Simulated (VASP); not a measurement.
Cost and result of VASP (PAW) for the band gap of TiS$_{2}$ (1T layered). Gaps are without spin-orbit coupling. Each level names its cell: its own relaxed one, PBE's, or the starting one. A gap is the smallest over the k-mesh and a band path; hybrids may have named points in place of the path, and GW has the mesh alone. The cost counts the self-consistent run with its band path or extra points (for GW, with the PBE run and the diagonalisation ahead of it), each on the mesh and cut-off of its row, so the ratios hold those differences too. With r2SCAN it took about 4 core-minutes. The timings are rough (shared machines, no repeats); factors under 2 mean little.

Without a dispersion term in the relaxation, distances and binding between the weakly bound layers, chains or molecules are unreliable, and so is what depends on them.

```json
[
 {"level": "revPBE (own cell)", "k-mesh": "8×8×4", "cut-off (eV)": "520", "band gap (eV)": "0.12", "cost over r2SCAN": "about 1/3"},
 {"level": "PBE-D3(BJ) (own cell)", "k-mesh": "12×12×6", "cut-off (eV)": "520", "band gap (eV)": "0.00", "cost over r2SCAN": "about 1/2"},
 {"level": "vdW-DF2 (own cell)", "k-mesh": "8×8×4", "cut-off (eV)": "520", "band gap (eV)": "0.20", "cost over r2SCAN": "about 1/2"},
 {"level": "PBE-D4 (own cell)", "k-mesh": "12×12×6", "cut-off (eV)": "520", "band gap (eV)": "0.00", "cost over r2SCAN": "about 1/2"},
 {"level": "PW91 (own cell)", "k-mesh": "12×12×6", "cut-off (eV)": "520", "band gap (eV)": "0.00", "cost over r2SCAN": "about 1/2"},
 {"level": "optB86b-vdW (own cell)", "k-mesh": "12×12×6", "cut-off (eV)": "520", "band gap (eV)": "0.00", "cost over r2SCAN": "within a factor of 2"},
 {"level": "r2SCAN (own cell)", "k-mesh": "8×8×4", "cut-off (eV)": "520", "band gap (eV)": "0.25", "cost over r2SCAN": "reference"},
 {"level": "SCAN (own cell)", "k-mesh": "8×8×5", "cut-off (eV)": "520", "band gap (eV)": "0.24", "cost over r2SCAN": "within a factor of 2"},
 {"level": "MS2 (own cell)", "k-mesh": "8×8×4", "cut-off (eV)": "520", "band gap (eV)": "___", "cost over r2SCAN": "within a factor of 2"}
]
```

Q: What belongs in the gaps?

A: 
- MS2 (own cell), band gap (eV): 0.31

Left out are levels that failed, ran on another kind of processor or have no fit band path; at most nine are shown.

The compound is TiS2 in the 1T layered structure.
